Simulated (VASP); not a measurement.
## SbI: single point with PBE

Crystal: SbI.

```
I Sb
1.0
     2.50616    4.13276    0.01870
    -2.40715    4.07559   -0.07306
     0.12152   -0.04156    6.69032
I Sb
2 2
Direct
  0.97518 0.02939 0.98813
  0.00133 0.98144 0.47955
  0.31187 0.35047 0.24922
  0.68772 0.67320 0.78360
```

The cell was built by a generator and needn't be a form met in nature.

```yaml
Program: VASP 6.6.1
Task: single point
Functional: PBE
Potentials_or_basis: VASP PAW PBE potentials, release 64 (I, Sb)
Cutoff: 520 eV
k_mesh: 4 × 4 × 2
Occupations: methfessel-paxton, width 0.15 eV
Spin: no spin polarisation
Dipole_correction: no
Further_INCAR_settings: ALGO = Normal; EDIFF = 1e-06; NBANDS = 20
```

```json
{
 "Pressure": "4.9 GPa",
 "Largest force": "0.779 eV/Å",
 "Band gap on the k mesh": "none (metal or under the smearing width)"
}
```

Forces on the atoms (eV/Å):
```
I    0.004  0.177  0.071
I   -0.020  0.092  0.773
Sb   0.024  0.078 -0.298
Sb  -0.008 -0.347 -0.547
```

Stress tensor (GPa, compression positive):
```
 1.53 -0.39 -0.40
-0.39  2.70  0.59
-0.40  0.59 10.59
```

Levels at points of the mesh, in eV from the Fermi level:
| k point | band 8 | band 9 | band 10 | band 11 | band 12 | band 13 | band 14 | band 15 | band 16 | band 17 |
| --- | --- | --- | --- | --- | --- | --- | --- | --- | --- | --- |
| (0.00, 0.00, 0.00) | -3.41 | -3.11 | -1.70 | -1.49 | -1.48 | -1.11 | 0.77 | 1.21 | 1.61 | 3.91 |
| (0.50, 0.00, 0.00) | -3.60 | -2.69 | -1.57 | -1.23 | -0.80 | -0.48 | 1.48 | 1.92 | 2.41 | 4.15 |
| (0.00, 0.50, 0.00) | -3.41 | -2.68 | -1.80 | -0.95 | -0.75 | -0.47 | 1.81 | 2.13 | 2.48 | 3.85 |
| (0.50, 0.50, 0.00) | -3.56 | -2.71 | -1.52 | -1.27 | -0.89 | -0.33 | 2.01 | 2.12 | 2.32 | 4.02 |
| (0.00, 0.00, 0.50) | -3.74 | -3.61 | -3.39 | -0.87 | -0.42 | -0.22 | -0.17 | 0.04 | 0.36 | 5.43 |
| (0.50, 0.00, 0.50) | -4.56 | -3.79 | -3.59 | -0.18 | 0.27 | 0.79 | 1.05 | 1.13 | 1.47 | 5.10 |
| (0.00, 0.50, 0.50) | -4.36 | -3.84 | -3.72 | -0.04 | 0.33 | 0.71 | 1.06 | 1.40 | 1.56 | 5.06 |
| (0.50, 0.50, 0.50) | -4.50 | -3.77 | -3.64 | 0.02 | 0.16 | 0.78 | 1.12 | 1.24 | 1.53 | 5.23 |

It took 22 s on 1 thread of Intel(R) Xeon(R) 6975P-C (Granite Rapids), on a shared host, peak memory 0.25 GiB.

Caveat: the k mesh is coarse (spacing up to 0.47 Å⁻¹), so the values aren't converged. The run has no spin-orbit coupling, so splittings on I, Sb are missing.
